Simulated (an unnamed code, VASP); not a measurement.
# Cross-check of HfTe2 (1T-HfTe2, 1 layer) between VASP and the unnamed code

Wanted: the spread between two codes on one cell, functional and k mesh. The structure shown is the start of the unnamed-code relaxation below; VASP solves that cell, so the two are compared at the walk's first step.

Method: plane waves, with VASP 6.6.1 beside it; PBE and PBE with D3(BJ), in the unnamed code.

**1. The structure**

The cell holds 3 atoms: 2 Te and 1 Hf. Its edges and angles: a = 3.970 Å, b = 3.970 Å, c = 20.793 Å, α = 90.0°, β = 90.0°, γ = 120.0°. Vacuum lies along c.

**2. The unnamed code: relaxation, PBE**

The unnamed code runs on its default PAW (the set named soft_2) files.

The two programs are compared at the cell with which this relaxation starts, whose forces are those of its first step.

File input.yaml:

```yaml
crystal:
  lattice:
    - [3.97, 0.0, 0.0]
    - [-1.985, 3.438120853, 0.0]
    - [0.0, 0.0, 20.7931473299]
  atoms:
    - { symbol: Te, position: [0.6666666667, 0.3333333333, 0.4087885237] }
    - { symbol: Hf, position: [0.0, 0.0, 0.5] }
    - { symbol: Te, position: [0.3333333333, 0.6666666667, 0.5912114763] }
kpoints:
  mp_grid: { grid: [6, 6, 1] }
hamiltonian:
  xc: pbe
scf:
  occupations: { method: fermi_dirac, width: 0.05 }
  convergence: { dr2_threshold: 1.0e-08 }
efield:
  axis: 3
  dipole_correction: true
  ramp_position: 0.97
  ramp_width: 0.04
relax:
  f_tol: 0.01
  cell: { fix: [c, alpha, beta] }
output:
  write_potential: true
  write_density: true
  volumetric_format: npy
```

The run is started by

```bash
$ dft run input.yaml --threads 4 --pin off --max-ram 8192MiB --backend cpu --events-out ev --progress --plain --runs-dir out
```

Numbers of over 12 decimals in the logs are rounded to 6 here.

What it wrote:

```text
Warning: relax.cell: scf.convergence.dr2_threshold = 1e-8 eV is looser than the 3e-10 eV advised for a relaxation that steers and ends on the stress (1e-10 eV for each atom of the cell: 3). What an SCF threshold leaves in a stress goes as its square root, and in the free energy as the threshold itself, and one threshold admits the most on a small cell: [figures from the program's tests cut] Set scf.convergence.dr2_threshold to 3e-10 eV or tighter. The threshold is an SCF's pass mark: one that does not reach it within its budget of iterations ends unconverged, or closes short of it on a stop that the run arms, and scf.convergence.dr2_threshold's page says what that costs each kind of run
Engine: dft, x86_64-unknown-linux-gnu
Pseudopotentials: kind: paw
Pseudopotential: Te, paw, valence charge 16, recommended cutoff 420 eV (normal), Te.paw
Pseudopotential: Hf, paw, valence charge 26, recommended cutoff 420 eV (normal), Hf.paw
Functional definition: PBE
  parameter kappa = 0.804
  parameter beta = 0.066725
  exchange = pbe_x(kappa = kappa, mu = beta*pi^2/3)
  correlation = pbe_c(beta = beta)
Crystal: 3 atoms, lattice volume = 283.813 Å³
Basis set: ecut = 420 eV, 5589 PW (Γ), exchange–correlation on 54×54×288 points (8 copies of the dense FFT grid, shifted against one another)
Bands: 35, of which v1, the nominal top of the filled ones, is band 29 counted from 1 (28 counted from 0)
Symmetry: 6 space group operations
k-points: 7 of 36 (time reversal used)
Non-local potential: Te, projectors of the file, l = 0: 2, l = 1: 2, l = 2: 2, l = 3: 2
Non-local potential: Hf, projectors of the file, l = 0: 3, l = 1: 2, l = 2: 2, l = 3: 3
PAW form: soft (Blöchl's): semilocal exchange-correlation on the pseudo side does not see the compensation charge
PAW one-centre angular grid: Te, 590 points (default); XC on 64 Gauss nodes
PAW one-centre angular grid: Hf, 590 points (default); XC on 64 Gauss nodes
Initial density: superposition of atomic densities (neutral atoms: chi_scale 0, normalization atom), corrected by the library's trained network
Initial wavefunctions: pseudopotential atomic-orbital guess
Functional: x = pbe(κ = 0.804, μ = 0.219515), c = pbe(β = 0.066725)
SCF iter   1: F=—  HF=-29683.597767 eV  |F-HF|=—  |Δ(HF+E_count)|=         —  Δρ=1.07e-3  dr2=1.77e-2  ethr=1.77e-3  p=-0.000 e·Å  D=-1.68e-5 V/Å  ΔV_dip=0.00 eV  dr2_dipole=3.05e-8  V_vac-E_F(+/−)=4.61/4.61 eV  ⟨swp⟩=9.0  Hψ=1077  notcnv=0
efield: sawtooth ramp at fractional position 0.9700 (set: `efield.ramp_position`, or a place that a band, a saddle search or an elastic batch's reference lends), width 0.0400; the density the first Hamiltonian is built on has a dipole p = -0.000 e·Å; the dipole correction subtracts the counter field D = -1.68e-5 V/Å, which shifts the + side's vacuum level by +0.00 eV against the − side's; the planar-averaged density in the ramp window peaks in size at 1.4e-6 e/Å³
preconditioner: auto → LDOS  [insulator: Δε(μ)=0.193 eV  Ē_g=11.190 eV  σ=0.050 eV  W_gap=0.58  n_scr=54 (ndim 8)  ℏωp=12.1 eV  f_vac=0.648  D(μ)=1.01/eV (n_scr^D=4)  ε∞_Penn≈2.2  β→1.0]
SCF iter   2: F=—  HF=-29683.603901 eV  |F-HF|=—  |Δ(HF+E_count)|=   6.13e-3  Δρ=1.52e-3  dr2=4.53e-2  ethr=3.06e-5  p=-0.000 e·Å  D=-6.49e-5 V/Å  ΔV_dip=0.00 eV  dr2_dipole=3.20e-7  V_vac-E_F(+/−)=4.91/4.91 eV  ⟨swp⟩=2.9  Hψ=570  notcnv=0  defer=6
SCF iter   3: F=—  HF=-29683.597016 eV  |F-HF|=—  |Δ(HF+E_count)|=   6.88e-3  Δρ=1.47e-4  dr2=7.18e-5  ethr=3.06e-5  p=0.000 e·Å  D=2.63e-6 V/Å  ΔV_dip=-0.00 eV  dr2_dipole=1.12e-10  V_vac-E_F(+/−)=4.76/4.76 eV  ⟨swp⟩=2.1  Hψ=417  notcnv=0  defer=6
SCF iter   4: F=—  HF=-29683.597005 eV  |F-HF|=—  |Δ(HF+E_count)|=   1.11e-5  Δρ=7.06e-5  dr2=1.93e-5  ethr=1.24e-7  p=-0.000 e·Å  D=-1.94e-6 V/Å  ΔV_dip=0.00 eV  dr2_dipole=3.04e-10  V_vac-E_F(+/−)=4.75/4.75 eV  ⟨swp⟩=2.7  Hψ=440  notcnv=0  defer=6
SCF iter   5: F=—  HF=-29683.596994 eV  |F-HF|=—  |Δ(HF+E_count)|=   1.13e-5  Δρ=3.01e-5  dr2=1.78e-6  ethr=3.32e-8  p=-0.000 e·Å  D=-1.49e-6 V/Å  ΔV_dip=0.00 eV  dr2_dipole=9.95e-12  V_vac-E_F(+/−)=4.75/4.75 eV  ⟨swp⟩=2.0  Hψ=434  notcnv=0  defer=6
SCF iter   6: F=—  HF=-29683.597061 eV  |F-HF|=—  |Δ(HF+E_count)|=   6.77e-5  Δρ=6.99e-6  dr2=1.94e-7  ethr=3.06e-9  p=-0.000 e·Å  D=-1.34e-6 V/Å  ΔV_dip=0.00 eV  dr2_dipole=1.77e-12  V_vac-E_F(+/−)=4.75/4.75 eV  ⟨swp⟩=2.0  Hψ=441  notcnv=0  defer=6
SCF iter   7: F=—  HF=-29683.597061 eV  |F-HF|=—  |Δ(HF+E_count)|=   6.90e-8  Δρ=2.29e-6  dr2=3.18e-8  ethr=3.35e-10  p=-0.000 e·Å  D=-1.17e-6 V/Å  ΔV_dip=0.00 eV  dr2_dipole=5.68e-13  V_vac-E_F(+/−)=4.75/4.75 eV  ⟨swp⟩=2.0  Hψ=342  notcnv=0  defer=6
[...]
Crystal: 3 atoms, lattice volume = 283.845 Å³
iter 1 solved again at ethr=5.77e-7 eV; its pass at ethr=3.10e-3 eV (dr2=3.35e-4 eV) is discarded
SCF iter   1: F=—  HF=-29683.721255 eV  |F-HF|=—  |Δ(HF+E_count)|=         —  Δρ=1.55e-4  dr2=3.39e-4  ethr=5.77e-7  p=0.000 e·Å  D=1.82e-6 V/Å  ΔV_dip=-0.00 eV  dr2_dipole=1.44e-18  V_vac-E_F(+/−)=4.75/4.75 eV  ⟨swp⟩=2.1  Hψ=1179  notcnv=0
[...]
SCF iter   6: F=-29683.721274 eV  HF=-29683.721274 eV  |F-HF|=1.28e-8  |Δ(HF+E_count)|=   3.85e-8  Δρ=1.32e-6  dr2=3.05e-9  ethr=1.72e-11  p=0.000 e·Å  D=1.81e-6 V/Å  ΔV_dip=-0.00 eV  dr2_dipole=1.15e-14  V_vac-E_F(+/−)=4.73/4.73 eV  ⟨swp⟩=9.0  Hψ=1589  notcnv=0
SCF 4 converged in 6 iterations: F = -29683.721274 eV  dr2 = 3.05e-9
relax step   4: F+E_penalty+E_count = -29683.72127407 eV  Δ(F+E_penalty+E_count) = -4.201e-4 eV  max|allowed force component| = 2.744e-3 eV/Å  Δτ_max = 0.0033 Å  P = -0.013 GPa  Ω = 283.845 Å³  energy of the carried Pulay correction = -1.795e-6 eV  fix = [c, alpha, beta]  reactions: c -0.006 GPa  (6 SCF iters, accepted)
Initial wavefunctions: pseudopotential atomic-orbital guess (no wavefunctions were taken with the density)
iter 1 solved again at ethr=7.32e-7 eV; its pass at ethr=3.10e-3 eV (dr2=4.25e-4 eV) is discarded
SCF iter   1: F=—  HF=-29683.721196 eV  |F-HF|=—  |Δ(HF+E_count)|=         —  Δρ=2.28e-6  dr2=9.94e-9  ethr=7.32e-7  p=0.000 e·Å  D=1.81e-6 V/Å  ΔV_dip=-0.00 eV  dr2_dipole=4.05e-11  V_vac-E_F(+/−)=4.73/4.73 eV  ⟨swp⟩=4.0  Hψ=1666  notcnv=0
efield: sawtooth ramp at fractional position 0.9700 (set: `efield.ramp_position`, or a place that a band, a saddle search or an elastic batch's reference lends), width 0.0400; the density the first Hamiltonian is built on has a dipole p = 0.000 e·Å; the dipole correction subtracts the counter field D = 1.81e-6 V/Å, which shifts the + side's vacuum level by -0.00 eV against the − side's; the planar-averaged density in the ramp window peaks in size at 4.7e-6 e/Å³
eigensolver tolerance schedule: the retry pair's looser diagonalisation over-reported the residual by 42716.18 of it (diagonalisation noise at an unbounded share of the residual, at the tolerance the schedule requests for it); recorded, not acted on — ethr = c·dr2/N_el stays at c = 1.0e-1
preconditioner: auto → LDOS  [insulator: Δε(μ)=0.157 eV  Ē_g=11.343 eV  σ=0.050 eV  W_gap=0.51  n_scr=54 (ndim 8)  ℏωp=12.1 eV  f_vac=0.659  D(μ)=1.15/eV (n_scr^D=4)  ε∞_Penn≈2.1  β→1.0]
SCF iter   2: F=—  HF=-29683.721274 eV  |F-HF|=—  |Δ(HF+E_count)|=   7.77e-5  Δρ=1.81e-6  dr2=2.28e-8  ethr=1.71e-11  p=0.000 e·Å  D=2.64e-6 V/Å  ΔV_dip=-0.00 eV  dr2_dipole=1.68e-10  V_vac-E_F(+/−)=4.73/4.73 eV  ⟨swp⟩=15.4  Hψ=2352  notcnv=0
SCF iter   3: F=-29683.721274 eV  HF=-29683.721274 eV  |F-HF|=1.34e-9  |Δ(HF+E_count)|=   3.61e-9  Δρ=9.17e-7  dr2=1.08e-9  ethr=1.71e-11  p=0.000 e·Å  D=1.75e-6 V/Å  ΔV_dip=-0.00 eV  dr2_dipole=6.25e-13  V_vac-E_F(+/−)=4.73/4.73 eV  ⟨swp⟩=6.9  Hψ=1564  notcnv=0
SCF 5 converged in 3 iterations: F = -29683.721274 eV  dr2 = 1.08e-9
relax step   5: F+E_penalty+E_count = -29683.72127407 eV  Δ(F+E_penalty+E_count) = -3.201e-10 eV  max|allowed force component| = 2.742e-3 eV/Å  Δτ_max = 0.0000 Å  P = -0.013 GPa  Ω = 283.845 Å³  fix = [c, alpha, beta]  reactions: c -0.006 GPa  stress off target by 1.64e-2 GPa on what of the cell is left free  SCF on the basis re-selected at this cell (its energy is not comparable with the rows above)  (3 SCF iters)
basis re-selected at this cell: Δ(F+E_penalty+E_count) = -3.201e-10 eV, ΔP = +0.000 GPa vs the last step (what re-selecting the basis moved, of the pressure what is left beyond the Pulay correction that the steps carried, after the strain that the cell walked since its last selection, with what the two solves' SCF thresholds leave and, on support functions, any second-order correction that the steps lacked; it is no  [...]
SCF converged after 3 iterations
Free energy (F): -29683.721274 eV
Harris-Foulkes:  -29683.721274 eV  (|F-HF|=1.34e-9)
Internal energy: -29683.712071 eV  (E = F + TS)
E sigma→0 (E₀):  -29683.716672 eV
Entropy (-TS):   -0.009203 eV (-3.068 meV/atom)
Fermi energy:    0.376670 eV
Dipole field:    D = 0.000001 V/Å  (p = 0.000001 e·Å, saw-weighted, corrected)
Work function:   Φ+ = 4.7345 eV   Φ− = 4.7345 eV
Levels:          The Fermi level and band energies are counted from a zero that moves with the ramp; work functions are not
--- Per-component energies (eV) ---
  E_band       = -1275.965062
  E_kinetic    = 780.543841
  E_local      = -53757.328553  (includes V_loc(G=0)·N_el)
  E_nonlocal   = -1864.579859
  E_hartree    = 26686.325170
  E_xc         = -547.178943
  E_vxc        = -472.567249  (∫ρ·V_xc dr)
  E_paw        = -16251.471105  (= ΣΔE_a)
  E_vpaw       = 665.319263  (= ΣTr[D̂ρ^β])
  E_aug_tail   = -0.000398  (compensation charges beyond the density's cutoff)
  E_efield     = 0.000000  (sawtooth field / dipole correction)
  E_vefield    = -0.000010  (∫n·V_field dr)
  E_ewald      = 15269.977776
  E_smearing   = -0.009203  (= −TS)
  E_closure    = -0.000000  (closes the sum)
  Σ components = -29683.721274   (vs F -29683.721274, Δ=0.00e0)
--- Forces (eV/Å), atoms counted from 1 ---
  atom   1  Te     0.00000000     0.00000000     0.00274182
  atom   2  Hf    -0.00000000     0.00000000    -0.00000074
  atom   3  Te     0.00000000    -0.00000000    -0.00274051
  max |Σ_I F_I| component: 5.71e-7 eV/Å
--- Stress (GPa, compression-positive) ---
       -0.016361       0.000000       0.000000
        0.000000      -0.016361       0.000000
        0.000000       0.000000      -0.005510
  P = ⅓ Tr σ = -0.0127 GPa (-0.127 kbar)
--- Band table (eV; the first three rows and the last of 7) ---
  k-point 0: bands = [... 25 lower, -1.6679, -1.0645, 0.6933, 0.6933, 1.2895, 1.2895, 1.3504, 4.1270, ... 2 higher]
  k-point 1: bands = [... 25 lower, -1.6062, -1.2444, -0.6524, -0.1461, 1.0521, 2.1105, 2.1132, 3.5371, ... 2 higher]
  k-point 2: bands = [... 25 lower, -2.5653, -1.6800, -1.1094, -0.6437, 0.5217, 2.5982, 2.6988, 4.1188, ... 2 higher]
  k-point 6: bands = [... 25 lower, -3.2463, -2.1504, -1.8197, -1.8197, 1.9056, 2.4207, 2.4207, 4.1491, ... 2 higher]
--- Relaxed structure (4 steps of the walk, 4 accepted, 1 SCFs on fresh bases) ---
  F+E_penalty+E_count = -29683.72127407 eV   max|allowed force component| = 2.742e-3 eV/Å   (the final SCF, on the basis selected at the relaxed cell)
  cell:  # Å, volume = 283.8449 Å³
    - [3.970225, 0.0, 0]
    - [-1.985112, 3.438316, 0]
    - [0, 0, 20.7931473299]
  atoms:
    - { symbol: Te, position: [0.666667, 0.333333, 0.414546] }
    - { symbol: Hf, position: [0, 0, 0.500000] }
    - { symbol: Te, position: [0.333333, 0.666667, 0.585454] }
```

Elapsed: 7.3 s, on 4 threads of AMD EPYC 7R32 (Zen 2), shared host; peak memory 0.67 GiB.

**3. VASP: single point, PBE, start cell**

The same cell, functional, mesh and smearing now go to VASP, with its own data sets.

Lines of VASP's logs that name or quote its potential files are left out.

File INCAR:

```
SYSTEM = HfTe2
PREC = Accurate
ENCUT = 400
EDIFF = 1E-06
NELM = 120
ISMEAR = -1
SIGMA = 0.05
LREAL = .FALSE.
ALGO = Normal
GGA = PE
NBANDS = 17
LASPH = .TRUE.
LORBIT = 11
LWAVE = .FALSE.
LCHARG = .FALSE.
ISIF = 2
LDIPOL = .TRUE.
IDIPOL = 3
DIPOL = 0.5 0.5 0.5
LVHAR = .TRUE.
GGA_COMPAT = .FALSE.
NELMDL = -8
KPAR = 2
```

File POSCAR:

```
HfTe2
1.0
    3.9700000000      0.0000000000      0.0000000000
   -1.9850000000      3.4381210000      0.0000000000
    0.0000000000      0.0000000000     20.7931470000
Te Hf
2 1
Direct
    0.6666666667      0.3333333333      0.4087885302
    0.3333333333      0.6666666667      0.5912114698
    0.0000000000      0.0000000000      0.5000000000
```

File KPOINTS:

```
Automatic mesh
0
Gamma
6 6 1
0 0 0
```

The projector-augmented-wave data sets are Te and Hf_pv (PBE family, release 64).

The run is started by

```bash
$ mpirun -np 2 vasp_std
```

What it wrote:

```text
[banner, memory and clock lines left out]
running    2 mpi-ranks, on    1 nodes
 distrk:  each k-point on    1 cores,    2 groups
 distr:  one band on    1 cores,    1 groups

 POSCAR found type information on POSCAR TeHf
 POSCAR found :  2 types and       3 ions
 LDA part: xc-table for (Slater+PW92), standard interpolation
 POSCAR, INCAR and KPOINTS ok, starting setup
 FFT: planning ... GRIDC
 FFT: planning ... GRID_SOFT
 FFT: planning ... GRID
 WAVECAR not read
 entering main loop
       N       E                     dE             d eps       ncg     rms          rms(c)
DAV:   1     0.751887994150E+02    0.75189E+02   -0.79764E+03   294   0.751E+02
DAV:   2    -0.131848411645E+02   -0.88374E+02   -0.86833E+02   304   0.156E+02
DAV:   3    -0.195066083999E+02   -0.63218E+01   -0.62937E+01   331   0.388E+01
DAV:   4    -0.197000717338E+02   -0.19346E+00   -0.19328E+00   396   0.726E+00
DAV:   5    -0.197020379640E+02   -0.19662E-02   -0.19654E-02   371   0.771E-01
DAV:   6    -0.197021043531E+02   -0.66389E-04   -0.66386E-04   380   0.109E-01
DAV:   7    -0.197021052252E+02   -0.87216E-06   -0.87213E-06   371   0.129E-02
DAV:   8    -0.197021052417E+02   -0.16475E-07   -0.16363E-07   276   0.181E-03    0.367E+01
DAV:   9    -0.186498310610E+02    0.10523E+01   -0.39394E+00   267   0.828E+00    0.280E+01
DAV:  10    -0.187373935561E+02   -0.87562E-01   -0.30286E+00   293   0.780E+00    0.113E+01
DAV:  11    -0.185276463619E+02    0.20975E+00   -0.85202E-01   291   0.367E+00    0.107E+00
DAV:  12    -0.185248363725E+02    0.28100E-02   -0.76668E-02   325   0.123E+00    0.132E+00
DAV:  13    -0.185238392712E+02    0.99710E-03   -0.10706E-02   312   0.492E-01    0.476E-01
DAV:  14    -0.185239510707E+02   -0.11180E-03   -0.89181E-04   319   0.145E-01    0.630E-01
DAV:  15    -0.185234773852E+02    0.47369E-03   -0.16691E-03   336   0.154E-01    0.139E-01
DAV:  16    -0.185235705252E+02   -0.93140E-04   -0.94465E-05   305   0.455E-02    0.544E-02
DAV:  17    -0.185236759403E+02   -0.10542E-03   -0.42778E-05   292   0.250E-02    0.242E-02
DAV:  18    -0.185238942514E+02   -0.21831E-03   -0.12663E-04   275   0.364E-02    0.715E-02
DAV:  19    -0.185239445131E+02   -0.50262E-04   -0.63408E-06   319   0.109E-02    0.337E-02
DAV:  20    -0.185239688114E+02   -0.24298E-04   -0.31820E-06   276   0.668E-03    0.600E-03
DAV:  21    -0.185239824151E+02   -0.13604E-04   -0.72814E-07   261   0.329E-03    0.133E-02
DAV:  22    -0.185239960292E+02   -0.13614E-04   -0.13362E-06   255   0.347E-03    0.167E-03
DAV:  23    -0.185239965888E+02   -0.55957E-06   -0.26550E-07   276   0.162E-03
   1 F= -.18523997E+02 E0= -.18519783E+02  d E =-.842745E-02
```

Hardware: 2 MPI ranks of Intel Xeon Platinum 8559C (Emerald Rapids), shared host.

From OUTCAR (step 3):

```text
ion  position               nearest neighbor table
   1  0.667  0.333  0.409-   3 2.97   3 2.97   3 2.97
   2  0.333  0.667  0.591-   3 2.97   3 2.97   3 2.97
   3  0.000  0.000  0.500-   1 2.97   2 2.97   1 2.97   2 2.97   1 2.97   2 2.97

  LATTYP: Found a hexagonal cell.
 ALAT       =     3.9700000000
 C/A-ratio  =     5.2375685139

 Subroutine GETGRP returns: Found 12 space group operations
 (whereof 12 operations were pure point group operations)

The static configuration has the point symmetry D_3d.

 Found      7 irreducible k-points:

   k-points           NKPTS =      7   k-points in BZ     NKDIM =      7   number of bands    NBANDS=     17

   dimension x,y,z NGX =    28 NGY =   28 NGZ =  140
   dimension x,y,z NGXF=    56 NGYF=   56 NGZF=  280

   ENCUT  =  400.0 eV  29.40 Ry    5.42 a.u.   6.47  6.47 33.91*2*pi/ulx,y,z

   NELECT =      22.0000    total number of electrons

 k-points in reciprocal lattice and weights: Automatic mesh
   0.00000000  0.00000000  0.00000000       0.028
   0.16666667  0.00000000  0.00000000       0.167
   0.33333333  0.00000000  0.00000000       0.167
   0.50000000  0.00000000  0.00000000       0.083
   0.16666667  0.16666667  0.00000000       0.167
   0.33333333  0.16666667  0.00000000       0.333
   0.33333333  0.33333333  0.00000000       0.056

 dipolmoment           0.000000      0.000000     -0.000000 electrons x Angstroem

 average (electrostatic) potential at core
       1 -95.4539       2 -95.4539       3 -45.1682

 E-fermi :  -1.5085

 k-point     1 :       0.0000    0.0000    0.0000
  band No.  band energies     occupation
    ...
      5     -12.3784      2.00000
      6      -5.8930      2.00000
      7      -3.0913      2.00000
      8      -3.0913      2.00000
      9      -3.0574      2.00000
     10      -1.0192      0.00011
     11      -1.0192      0.00011
     12      -0.6608      0.00000
     13      -0.4518      0.00000
     14      -0.4518      0.00000
    ...

 k-point     2 :       0.1667    0.0000    0.0000
  band No.  band energies     occupation
    ...
      7      -4.0132      2.00000
      8      -3.0585      2.00000
      9      -2.9318      2.00000
     10      -2.6021      2.00000
     11      -1.7975      1.99384
     12      -0.7972      0.00000
     13       0.1115      0.00000
     14       0.2754      0.00000
     15       1.4829      0.00000
     16       2.1383      0.00000
    ...

 k-point     3 :       0.3333    0.0000    0.0000
  band No.  band energies     occupation
    ...
      7      -4.7533      2.00000
      8      -4.3095      2.00000
      9      -3.2094      2.00000
     10      -3.0546      2.00000
     11      -2.2561      2.00000
     12      -1.3414      0.06834
     13       0.7208      0.00000
     14       0.7600      0.00000
     15       2.0525      0.00000
     16       2.3052      0.00000
    ...

  Total       -1.6352015     -1.6352017     -3.9421882      0.0000000      0.0000000      0.0000000
  in kB       -9.2310261     -9.2310269    -22.2544082      0.0000000      0.0000000      0.0000000
  external PRESSURE =     -13.5721537 kB  Pullay stress =       0.0000000 kB

  energy-cutoff  :      400.00
  volume of cell :      283.81
      direct lattice vectors                 reciprocal lattice vectors
     3.970000000  0.000000000  0.000000000     0.251889169  0.145428273  0.000000000
    -1.985000000  3.438121000  0.000000000     0.000000000  0.290856546  0.000000000
     0.000000000  0.000000000 20.793147000     0.000000000  0.000000000  0.048092768

 POSITION                                       TOTAL-FORCE (eV/Angst)
 -----------------------------------------------------------------------------------
      1.98500      1.14604      8.50000        -0.000000     -0.000000      1.033937
     -0.00000      2.29208     12.29315         0.000000      0.000000     -1.033937
      0.00000      0.00000     10.39657        -0.000000     -0.000000      0.000000
 -----------------------------------------------------------------------------------
    total drift:                                0.000000     -0.000000      0.000000

  FREE ENERGIE OF THE ION-ELECTRON SYSTEM (eV)
  ---------------------------------------------------
  free  energy   TOTEN  =       -18.5239965888 eV

  energy  without entropy=      -18.5155691391  energy(sigma->0) =      -18.51978286

 vacuum level on the upper side and lower side of the slab         3.252         3.252

 total charge
# of ion       s       p       d       tot
------------------------------------------
    1        1.376   2.004   0.026   3.406
    2        1.376   2.004   0.026   3.406
    3        0.289   6.348   1.356   7.993
--------------------------------------------------
tot          3.041  10.356   1.409  14.806

[... 3 further parts left out ...]
```

Harder data sets than Hf_pv exist (the GW ones), and pressures, volumes and forces can shift noticeably with them.

(Part 1 of 2 ends here.)

[Lines on the potential files, build, host, timing and source positions are cut from VASP's logs without a mark.]

[Logs are printed without paths, hosts, clocks, repeated set-up lines and the standing remarks that a program may print on its own settings, such as how far it seeks lower states.]

[Hosts, paths, dates, database ids (printed as entryN), source tags and the programs' standing remarks are cut or masked in the printed files.]

[VASP runs that did not converge can be left out without a line of their own.]
